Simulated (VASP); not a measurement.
# AcRuC2 (Amm2) in VASP: notebook, part 2 of 3

VASP 6.6.1. The steps go on from the part before.

**3. Single point, PBEsol**

This run uses another cell than the first one, of 15.82 Å³/atom, 0.857 times its volume.

INCAR

```
PREC = Accurate
ENCUT = 520
EDIFF = 1E-6
ISMEAR = 0
SIGMA = 0.05
LREAL = F
LASPH = T
NELM = 100
ALGO = Normal
ISIF = 2
LWAVE = F
LCHARG = T
GGA = PS
LELF = T
LVHAR = T
NBANDS = 24
```

KPOINTS

```
regular mesh
0
Gamma
  8 8 8
```

POSCAR

```
AcRuC2
1.0
    4.2426025883      0.0000000000      0.0000000000
    0.0000000000      2.3741875690      3.1416561975
    0.0000000000     -2.3741875690      3.1416561975
Ac Ru C
1 1 2
Direct
    0.0000000000      0.0024815047      0.0024815047
    0.5000000000      0.3860817526      0.3860817526
    0.5000000000      0.5607662978      0.8534704450
    0.5000000000      0.8534704450      0.5607662978
```

Potentials or basis: VASP PAW PBE potentials, release 64 (Ac, Ru_pv, C).

Started as:

```console
$ cat potpaw_PBE.64/Ac/POTCAR potpaw_PBE.64/Ru_pv/POTCAR potpaw_PBE.64/C/POTCAR > POTCAR
$ mpirun -np 1 vasp_std > vasp.out
```

OUTCAR:

```text
PREC = Accurate
   ENCUT = 520
   EDIFF = 1E-6
   ISMEAR = 0
   LREAL = F
   LASPH = T
   NELM = 100
   ISIF = 2
   GGA = PS

 ion  position               nearest neighbor table
   1  0.000  0.002  0.002-   2 3.21   2 3.21   2 3.27   2 3.27   2 3.27   2 3.27
   2  0.500  0.386  0.386-   3 2.02   4 2.02   3 2.13   4 2.13   1 3.21   1 3.21   1 3.27   1 3.27
                             1 3.27   1 3.27
   3  0.500  0.561  0.853-   4 1.39   2 2.02   2 2.13
   4  0.500  0.853  0.561-   3 1.39   2 2.02   2 2.13

  LATTYP: Found a base centered orthorhombic cell.
 ALAT       =     4.7483751380
 B/A-ratio  =     1.3232552636
 C/A-ratio  =     0.8934851323

  Lattice vectors:

 A1 = (   0.0000000000,   2.3741875690,  -3.1416561975)
 A2 = (   0.0000000000,   2.3741875690,   3.1416561975)
 A3 = (   4.2426025883,   0.0000000000,   0.0000000000)

Analysis of symmetry for initial positions (statically):
=====================================================================
 Subroutine PRICEL returns:
 Original cell was already a primitive cell.

 Routine SETGRP: Setting up the symmetry group for a
 base centered orthorhombic supercell.

 Subroutine GETGRP returns: Found  4 space group operations
 (whereof  4 operations were pure point group operations)
 out of a pool of  8 trial point group operations.

The static configuration has the point symmetry C_2v.

Analysis of symmetry for dynamics (positions and initial velocities):
=====================================================================
 Subroutine PRICEL returns:
 Original cell was already a primitive cell.

 Routine SETGRP: Setting up the symmetry group for a
 base centered orthorhombic supercell.

 Subroutine GETGRP returns: Found  4 space group operations
 (whereof  4 operations were pure point group operations)
 out of a pool of  8 trial point group operations.

The dynamic configuration has the point symmetry C_2v.

 Subroutine INISYM returns: Found  4 space group operations
 (whereof  4 operations are pure point group operations),
 and found     1 'primitive' translations

----------------------------------------------------------------------------------------

                                     Primitive cell

  volume of cell :      63.2901

  direct lattice vectors                    reciprocal lattice vectors
     4.242602588  0.000000000  0.000000000     0.235704377  0.000000000  0.000000000
     0.000000000  2.374187569  3.141656198     0.000000000  0.210598356  0.159151724
     0.000000000 -2.374187569  3.141656198     0.000000000 -0.210598356  0.159151724

  length of vectors
     4.242602588  3.937863669  3.937863669     0.235704377  0.263971474  0.263971474

  position of ions in fractional coordinates (direct lattice)
     0.000000000  0.002481505  0.002481505
     0.500000000  0.386081753  0.386081753
     0.500000000  0.560766298  0.853470445
     0.500000000  0.853470445  0.560766298

  ion indices of the primitive-cell ions
   primitive index   ion index
                 1           1
                 2           2
                 3           3
                 4           4

----------------------------------------------------------------------------------------

 KPOINTS: regular mesh

Automatic generation of k-mesh.
 Grid dimensions read from file:
 generate k-points for:    8    8    8

 Generating k-lattice:

  Cartesian coordinates                     Fractional coordinates (reciprocal lattice)
     0.029463047  0.000000000  0.000000000     0.125000000  0.000000000  0.000000000
     0.000000000  0.026324795  0.019893965     0.000000000  0.125000000 -0.000000000
     0.000000000 -0.026324795  0.019893965     0.000000000 -0.000000000  0.125000000

  Length of vectors
     0.029463047  0.032996434  0.032996434

  Shift w.r.t. Gamma in fractional coordinates (k-lattice)
     0.000000000  0.000000000  0.000000000

 Subroutine IBZKPT returns following result:
 ===========================================

 Found    105 irreducible k-points:

 Following reciprocal coordinates:
            Coordinates               Weight
  0.000000  0.000000  0.000000      1.000000
  0.125000  0.000000  0.000000      2.000000
  0.250000  0.000000  0.000000      2.000000
  0.375000  0.000000  0.000000      2.000000
  0.500000  0.000000  0.000000      1.000000
  0.000000  0.125000 -0.000000      4.000000
[... 16 lines left out ...]
  0.250000  0.500000 -0.000000      4.000000
  0.375000  0.500000 -0.000000      4.000000
 [... further k-points ...]
   k-points           NKPTS =    105   k-points in BZ     NKDIM =    105   number of bands    NBANDS=     24
   number of dos      NEDOS =    301   number of ions     NIONS =      4
   total plane-waves  NPLWV =  28800
   dimension x,y,z NGX =    32 NGY =   30 NGZ =   30
   dimension x,y,z NGXF=    64 NGYF=   60 NGZF=   60
   ions per type =               1   1   2
   NGX,Y,Z   is equivalent  to a cutoff of  12.54, 12.67, 12.67 a.u.
   NGXF,Y,Z  is equivalent  to a cutoff of  25.08, 25.33, 25.33 a.u.
 SYSTEM =  unknown system
   PREC   = accura    normal or accurate (medium, high low for compatibility)
   ISTART =      0    job   : 0-new  1-cont  2-samecut
   ICHARG =      2    charge: 1-file 2-atom 10-const
   ISPIN  =      1    spin polarized calculation?
   LNONCOLLINEAR =      F non collinear calculations
   LSORBIT =      F    spin-orbit coupling
   LASPH  =      T    aspherical Exc in radial PAW
   ENCUT  =  520.0 eV  38.22 Ry    6.18 a.u.   7.89  7.32  7.32*2*pi/ulx,y,z
   NELM   =    100;   NELMIN=  2; NELMDL= -5     # of ELM steps
   EDIFF  = 0.1E-05   stopping-criterion for ELM
   LREAL  =      F    real-space projection
   EDIFFG = 0.1E-04   stopping-criterion for IOM
   NSW    =      0    number of steps for IOM
   IBRION =     -1    ionic relax: 0-MD 1-quasi-New 2-CG
   NFREE  =      0    steps in history (QN), initial steepest desc. (CG)
   ISIF   =      2    stress and relaxation
   ISYM   =      2    0-nonsym 1-usesym 2-fastsym
   POTIM  = 0.5000    time-step for ionic-motion
   TEBEG  =    0.0;   TEEND  =   0.0 temperature during run
   PSTRESS=    0.0 pullay stress
   NELECT =      33.0000    total number of electrons
   NUPDOWN=      -1.0000    fix difference up-down
   EMIN   =  10.00;   EMAX   =-10.00  energy-range for DOS
   EFERMI =   0.00;   METHOD = LEGACY
   ISMEAR =     0;   SIGMA  =   0.05  broadening in eV -4-tet -1-fermi 0-gaus
   EFERMI_NEDOS =   21; number of points for ismear=-14 and -15
   IALGO  =     38    algorithm
   IMIX   =      4    mixing-type and parameters
     AMIX     =   0.40;   BMIX     =  1.00
     AMIX_MAG =   1.60;   BMIX_MAG =  1.00
  volume/ion in A,a.u.               =      15.82       106.78
  Fermi-wavevector in a.u.,A,eV,Ry     =   1.317652  2.490002 23.622536  1.736207
  Thomas-Fermi vector in A             =   2.447678
   LORBIT       =      0    0 simple, 1 ext, 2 COOP (PROOUT), +10 PAW based schemes
   GGA     = PS    functional components
   LHFCALC =     F    Hartree Fock is set to
   AEXX    =    0.0000 exact exchange contribution
   IVDW    =     0    specifies the selected vdW correction
   LEPSILON=     F    determine dielectric tensor
   LRPA    =     F    only Hartree local field effects (RPA)
 non-spin polarized calculation
 Gauss-broadening in eV      SIGMA  =   0.05
  energy-cutoff  :      520.00
  volume of cell :       63.29
 maximum number of plane-waves:      1722
 NGX is ok and might be reduce to    32
   NGX = 15   NGY = 15   NGZ = 15

 number of electron      33.0000000 magnetization

 Free energy of the ion-electron system (eV)
  ---------------------------------------------------
  ext. energy  EPLUGINS =         0.00000000
  ---------------------------------------------------
  free energy    TOTEN  =       -34.30834418 eV

  energy without entropy =      -34.30573038  energy(sigma->0) =      -34.30703728

 E-fermi :   8.6196     XC(G=0): -11.6688

 val. band max:        8.6172677735   @ k =   0.1250   0.2500   0.1250
 cond. band min:       8.6276333951   @ k =   0.5000  -0.1250   0.1250
 fundamental gap:      0.0103656216
 Fermi energy:         8.6196300832

 k-point     1 :       0.0000    0.0000    0.0000
  band No.  band energies     occupation
      1     -34.1487      2.00000
      2     -34.0786      2.00000
      3     -33.6850      2.00000
      4     -26.1192      2.00000
      5      -6.7126      2.00000
      6      -6.0231      2.00000
[... 637 lines left out ...]
     23      13.9939      0.00000
     24      14.1314      0.00000

 [... further k-points ...]
[... 5 lines left out ...]
  --------------------------------------------------------------------------------------
  -------------------------------------------------------------------------------------
  Total       -0.1184189      0.0304761     -0.0409601      0.0000000      0.0000000      0.0000000
  in kB       -2.9977508      0.7714976     -1.0368970      0.0000000      0.0000000      0.0000000
  external PRESSURE =      -1.0877167 kB  Pullay stress =       0.0000000 kB

 VOLUME and BASIS-vectors are now :
 -----------------------------------------------------------------------------
  energy-cutoff  :      520.00
  volume of cell :       63.29
      direct lattice vectors                 reciprocal lattice vectors
     4.242602588  0.000000000  0.000000000     0.235704377  0.000000000  0.000000000
     0.000000000  2.374187569  3.141656198     0.000000000  0.210598356  0.159151724
     0.000000000 -2.374187569  3.141656198     0.000000000 -0.210598356  0.159151724

 POSITION                                       TOTAL-FORCE (eV/Angst)
 -----------------------------------------------------------------------------------
      0.00000      0.00000      0.01559         0.000000      0.000000      0.005161
      2.12130      0.00000      2.42587         0.000000      0.000000     -0.004638
      2.12130     -0.69493      4.44305         0.000000     -0.086676     -0.000262
      2.12130      0.69493      4.44305         0.000000      0.086676     -0.000262
 -----------------------------------------------------------------------------------
    total drift:                                0.000000     -0.000000     -0.000156

  FREE ENERGIE OF THE ION-ELECTRON SYSTEM (eV)
  ---------------------------------------------------
  free  energy   TOTEN  =       -34.3083441817 eV

  energy  without entropy=      -34.3057303836  energy(sigma->0) =      -34.30703728
```

OSZICAR:

```text
N       E                     dE             d eps       ncg     rms          rms(c)
DAV:   1     0.326008861372E+03    0.32601E+03   -0.15775E+04  5072   0.134E+03
DAV:   2    -0.339664599241E+01   -0.32941E+03   -0.31733E+03  5128   0.387E+02
DAV:   3    -0.361828213363E+02   -0.32786E+02   -0.30990E+02  7640   0.109E+02
DAV:   4    -0.378124183936E+02   -0.16296E+01   -0.16206E+01  8912   0.264E+01
DAV:   5    -0.378379251862E+02   -0.25507E-01   -0.25482E-01  6984   0.273E+00    0.279E+01
DAV:   6    -0.359770586777E+02    0.18609E+01   -0.21282E+01  6240   0.346E+01    0.133E+01
DAV:   7    -0.343777137721E+02    0.15993E+01   -0.94911E+00  6616   0.272E+01    0.120E+01
DAV:   8    -0.343417513164E+02    0.35962E-01   -0.12292E+00  7200   0.662E+00    0.540E+00
DAV:   9    -0.343094356591E+02    0.32316E-01   -0.16659E-01  6864   0.324E+00    0.857E-01
DAV:  10    -0.343084725756E+02    0.96308E-03   -0.22381E-02  6560   0.127E+00    0.204E-01
DAV:  11    -0.343083285958E+02    0.14398E-03   -0.18869E-03  7600   0.363E-01    0.779E-02
DAV:  12    -0.343083463620E+02   -0.17766E-04   -0.17439E-04  8064   0.881E-02    0.226E-02
DAV:  13    -0.343083440462E+02    0.23158E-05   -0.19232E-05  7240   0.307E-02    0.574E-03
DAV:  14    -0.343083441817E+02   -0.13551E-06   -0.23121E-06  5912   0.120E-02
   1 F= -.34308344E+02 E0= -.34307037E+02  d E =-.261380E-02
```

Run time: 64 s. Hardware: 1 thread of Intel Xeon 6975P-C (Granite Rapids), shared host; peak memory 0.33 GiB.

What came out:

* Free energy: -34.3083 eV
* Pressure: -0.1 GPa
* Largest force: 0.087 eV/Å
* Band gap on the k mesh: none (metal or under the smearing width)

Forces in eV/Å, atoms in the order of the input:
```
Ac   0.000  0.000  0.005
Ru   0.000  0.000 -0.005
C    0.000 -0.087  0.000
C    0.000  0.087  0.000
```

Stress tensor (GPa, compression positive):
```
-0.30  0.00  0.00
 0.00  0.08  0.00
 0.00  0.00 -0.10
```

Levels at points of the mesh, in eV from the Fermi level:
```
           k point  band 13  band 14  band 15  band 16  band 17  band 18  band 19  band 20
(0.00, 0.00, 0.00)    -3.56    -2.40    -1.67    -0.80     0.97     1.21     1.57     2.11
(0.50, 0.00, 0.00)    -2.95    -2.03    -1.41    -0.93     0.64     0.68     1.39     3.06
(0.00, 0.50, 0.00)    -3.16    -2.29    -2.07    -1.16     0.27     1.23     1.56     3.66
(0.50, 0.50, 0.00)    -3.34    -1.97    -1.23    -1.14     0.13     0.38     2.82     3.92
(0.00, 0.50, 0.50)    -3.62    -2.96    -2.90    -1.23     0.30     2.61     3.19     3.23
(0.50, 0.50, 0.50)    -3.21    -2.36    -1.22    -1.02    -0.66     0.26     3.26     3.61
```

Caveat: the PAW data sets were made with another functional, which shifts forces and pressure a little; spin-orbit coupling is left out, which moves the levels of the heavy elements.

(Part 2 of 3 ends here.)
